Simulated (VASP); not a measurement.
Method: r2SCAN meta-GGA, VASP's PBE PAW potentials (set 64) (plane waves; VASP 6.6.1).

VASP input:

### INCAR
```
! general
SYSTEM   =  Al3Sc(111) slab
PREC     =  Normal
ENCUT    =  400   ! plane-wave cut-off (eV)
LREAL    =  .FALSE.   ! projection in real space or not
LASPH    =  .TRUE.

! electronic loop
EDIFF    =  1E-6
NELM     =  100   ! most electronic steps
NELMIN   =  4
ALGO     =  Normal   ! blocked Davidson
LMAXMIX  =  4
LMIXTAU  =  .TRUE.

! smearing
ISMEAR   =  1
SIGMA    =  0.1

! functional
METAGGA  =  R2SCAN

! output
LWAVE    =  .FALSE.
LCHARG   =  .FALSE.
LORBIT   =  11
LVHAR    =  .TRUE.

! other
LDIPOL   =  .TRUE.
IDIPOL   =  3
DIPOL    =  0.5 0.5 0.5
```

File POSCAR:
```
Al3Sc(111) slab
1
    5.7771685639     0.0000000000     0.0000000000
   -2.8885842820     5.0031744253     0.0000000000
    0.0000000000     0.0000000000    24.3794712777
Sc Al
4 12
Direct
  0.0000000000   0.0000000000   0.3559805666
  0.3333330000   0.6666670000   0.4546491512
  0.6666670000   0.3333330000   0.5453508488
  0.0000000000   0.0000000000   0.6440194334
  0.5027238302   0.4972761698   0.3532733389
  0.5027238302   0.0054476605   0.3532733389
  0.9945523395   0.4972761698   0.3532733389
  0.8307640357   0.1692359643   0.4511498803
  0.8307640357   0.6615290714   0.4511498803
  0.3384709286   0.1692359643   0.4511498803
  0.1692359643   0.8307640357   0.5488501197
  0.1692359643   0.3384709286   0.5488501197
  0.6615290714   0.8307640357   0.5488501197
  0.4972761698   0.5027238302   0.6467266611
  0.4972761698   0.9945523395   0.6467266611
  0.0054476605   0.5027238302   0.6467266611
```

### KPOINTS
```
Regular mesh
0
gamma
 6 6 1
0 0 0
```

POTCAR, in this order: Sc_sv Al (PBE.64 set). Program: vasp_std. Read from the step before: WAVECAR.

Output

File OUTCAR:
```
 ion  position               nearest neighbor table
   1  0.000  0.000  0.356-   9 2.87  10 2.87   8 2.87   7 2.89   5 2.89   5 2.89   7 2.89   6 2.89
                             6 2.89
   2  0.333  0.667  0.455-  11 2.82  12 2.82  13 2.82   8 2.89  10 2.89   8 2.89  10 2.89   9 2.89
                             9 2.89   6 3.00   7 3.00   5 3.00
   3  0.667  0.333  0.545-   8 2.82   9 2.82  10 2.82  11 2.89  13 2.89  11 2.89  13 2.89  12 2.89
                            12 2.89  15 3.00  16 3.00  14 3.00
   4  0.000  0.000  0.644-  12 2.87  13 2.87  11 2.87  16 2.89  14 2.89  14 2.89  16 2.89  15 2.89
                            15 2.89
   5  0.503  0.497  0.353-   6 2.84   7 2.84   1 2.89   1 2.89  10 2.90   9 2.90   6 2.94   7 2.94
                             2 3.00
   6  0.503  0.005  0.353-   7 2.84   5 2.84   1 2.89   1 2.89   8 2.90  10 2.90   7 2.94   5 2.94
                             2 3.00
   7  0.995  0.497  0.353-   6 2.84   5 2.84   1 2.89   1 2.89   8 2.90   9 2.90   6 2.94   5 2.94
                             2 3.00
   8  0.831  0.169  0.451-   3 2.82   9 2.84  10 2.84   1 2.87   2 2.89   2 2.89   7 2.90   6 2.90
                            13 2.92  12 2.92   9 2.93  10 2.93
   9  0.831  0.662  0.451-   3 2.82  10 2.84   8 2.84   1 2.87   2 2.89   2 2.89   5 2.90   7 2.90
                            13 2.92  11 2.92  10 2.93   8 2.93
  10  0.338  0.169  0.451-   3 2.82   9 2.84   8 2.84   1 2.87   2 2.89   2 2.89   5 2.90   6 2.90
                            12 2.92  11 2.92   9 2.93   8 2.93
  11  0.169  0.831  0.549-   2 2.82  12 2.84  13 2.84   4 2.87   3 2.89   3 2.89  16 2.90  15 2.90
                            10 2.92   9 2.92  12 2.93  13 2.93
  12  0.169  0.338  0.549-   2 2.82  13 2.84  11 2.84   4 2.87   3 2.89   3 2.89  14 2.90  16 2.90
                            10 2.92   8 2.92  13 2.93  11 2.93
  13  0.662  0.831  0.549-   2 2.82  12 2.84  11 2.84   4 2.87   3 2.89   3 2.89  14 2.90  15 2.90
                             9 2.92   8 2.92  12 2.93  11 2.93
  14  0.497  0.503  0.647-  15 2.84  16 2.84   4 2.89   4 2.89  13 2.90  12 2.90  15 2.94  16 2.94
                             3 3.00
  15  0.497  0.995  0.647-  16 2.84  14 2.84   4 2.89   4 2.89  11 2.90  13 2.90  16 2.94  14 2.94
                             3 3.00
  16  0.005  0.503  0.647-  15 2.84  14 2.84   4 2.89   4 2.89  11 2.90  12 2.90  15 2.94  14 2.94
                             3 3.00
  LATTYP: Found a hexagonal cell.
 ALAT       =     5.7771685639
 C/A-ratio  =     4.2199688321
 Subroutine PRICEL returns:
 Original cell was already a primitive cell.
 Subroutine GETGRP returns: Found 12 space group operations
The static configuration has the point symmetry D_3d.
...
```

OSZICAR:
```
       N       E                     dE             d eps       ncg     rms          rms(c)
DAV:   1    -0.129035316097E+03   -0.12904E+03   -0.90641E-06   632   0.213E-02    0.171E-03
DAV:   2    -0.129035315513E+03    0.58386E-06   -0.60045E-07   540   0.892E-03    0.103E-03
DAV:   3    -0.129035315629E+03   -0.11541E-06   -0.21290E-07   474   0.647E-03    0.952E-04
DAV:   4    -0.129035315627E+03    0.13670E-08   -0.10629E-07   382   0.379E-03
   1 F= -.12903532E+03 E0= -.12903600E+03  d E =0.206810E-02
```

File OUTCAR:
```
------------------------ aborting loop because EDIFF is reached ----------------------------------------
  FORCE on cell =-STRESS in cart. coord.  units (eV):
  Direction    XX          YY          ZZ          XY          YZ          ZX
  --------------------------------------------------------------------------------------
  Total       -4.9708048     -4.9708042      5.0324175      0.0000000     -0.0000000      0.0000000
  in kB      -11.3019226    -11.3019212     11.4420089      0.0000000     -0.0000000      0.0000000
  external PRESSURE =      -3.7206116 kB  Pullay stress =       0.0000000 kB
  volume of cell :      704.67
      direct lattice vectors                 reciprocal lattice vectors
     5.777168564  0.000000000  0.000000000     0.173095174  0.099936552  0.000000000
    -2.888584282  5.003174425  0.000000000     0.000000000  0.199873104  0.000000000
     0.000000000  0.000000000 24.379471278     0.000000000  0.000000000  0.041018117
 POSITION                                       TOTAL-FORCE (eV/Angst)
 -----------------------------------------------------------------------------------
      0.00000      0.00000      8.67862         0.000000     -0.000000      0.079741
     -0.00000      3.33545     11.08411         0.000000     -0.000000     -0.257614
      2.88859      1.66772     13.29537         0.000000     -0.000000      0.257614
      0.00000      0.00000     15.70085         0.000000     -0.000000     -0.079741
      1.46790      2.48796      8.61262        -0.084330      0.048688     -0.188405
      2.88858      0.02726      8.61262         0.000000     -0.097376     -0.188405
      4.30927      2.48796      8.61262         0.084330      0.048688     -0.188405
      4.31061      0.84672     10.99880         0.019189     -0.011079     -0.177193
      2.88858      3.30975     10.99880        -0.000000      0.022158     -0.177193
      1.46655      0.84672     10.99880        -0.019189     -0.011079     -0.177193
     -1.42203      4.15646     13.38068        -0.019189      0.011079      0.177193
      0.00000      1.69343     13.38068         0.000000     -0.022158      0.177193
      1.42203      4.15646     13.38068         0.019189      0.011079      0.177193
      1.42069      2.51522     15.76685         0.084330     -0.048688      0.188405
      0.00000      4.97592     15.76685        -0.000000      0.097376      0.188405
     -1.42069      2.51522     15.76685        -0.084330     -0.048688      0.188405
 -----------------------------------------------------------------------------------
    total drift:                                0.000000      0.000000      0.000000
  FREE ENERGIE OF THE ION-ELECTRON SYSTEM (eV)
  ---------------------------------------------------
  free  energy   TOTEN  =      -129.0353156272 eV

  energy  without entropy=     -129.0373837301  energy(sigma->0) =     -129.03600499

 total charge

# of ion       s       p       d       tot
------------------------------------------
    1        2.182   6.136   1.136   9.455
    2        2.186   6.154   1.216   9.556
    3        2.186   6.154   1.216   9.556
    4        2.182   6.136   1.136   9.455
    5        0.441   0.356   0.000   0.797
    6        0.441   0.356   0.000   0.797
    7        0.441   0.356   0.000   0.797
    8        0.424   0.396   0.000   0.821
    9        0.424   0.396   0.000   0.821
   10        0.424   0.396   0.000   0.821
   11        0.424   0.396   0.000   0.821
   12        0.424   0.396   0.000   0.821
   13        0.424   0.396   0.000   0.821
   14        0.441   0.356   0.000   0.797
   15        0.441   0.356   0.000   0.797
   16        0.441   0.356   0.000   0.797
--------------------------------------------------
tot         13.931  29.096   4.703  47.731
```
(Selected blocks of OUTCAR.)

This is a static run, and its electronic loop converged. The geometry is not relaxed at this level: forces of up to 0.26 eV/Å remain, so the energy is not that of the relaxed slab.

The cell is a thin slab with vacuum, built from Al3Sc (L1_2): (111) face.
